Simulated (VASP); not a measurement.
Consider the following.

```yaml
crystal:
  lattice:
    - [2.87823, 0.00000, 0.00000]
    - [0.00000, 2.87823, 0.00000]
    - [0.00000, 0.00000, 3.87415]
  atoms:
    - { symbol: Nb, position: [0.50000, 0.50000, 0.50000] }
    - { symbol: Ir, position: [0.00000, 0.00000, 0.00000] }
```

All values below come from LDA (Ceperley-Alder, Perdew-Zunger), VASP's LDA PAW potentials (set 64) (plane waves; VASP). Numerical set-up: 300 eV cut-off, 9×9×7 Γ-centred mesh, Fermi-Dirac smearing of 0.10 eV, potentials Nb_sv Ir.

At this cut-off the stress carries a Pulay error, which pulls relaxed volumes low.

Task: Give the stress tensor in GPa (positive for a compressed cell).

Result: 
```
-13.82    0.00    0.00
  0.00  -13.82    0.00
  0.00    0.00  -11.17
```
The pressure is its mean diagonal, -12.94 GPa.

The structure comes from a computed database's NbIr entry (P4/mmm); how it stands against other phases isn't given here. The cell was not relaxed at this level.
